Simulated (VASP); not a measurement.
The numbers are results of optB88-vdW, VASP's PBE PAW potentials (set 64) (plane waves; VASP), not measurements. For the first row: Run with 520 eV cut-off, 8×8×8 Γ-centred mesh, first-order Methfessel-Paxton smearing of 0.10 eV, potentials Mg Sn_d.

| system | energy (eV/atom) |
|---|---|
| Mg2Sn (antifluorite) | -0.3984 |
| Mg (hcp) | 0.0763 |
| Sn (beta) | -0.5447 |

The references are the elements' solids at the same level; no temperature or zero-point terms are added.

### Question
What is the formation energy per atom of Mg2Sn?

### Answer
The references average (2×(0.0763) + 1×(-0.5447))/3 = -0.1307 eV, so the formation energy is -0.3984 − (-0.1307) = -0.268 eV/atom.
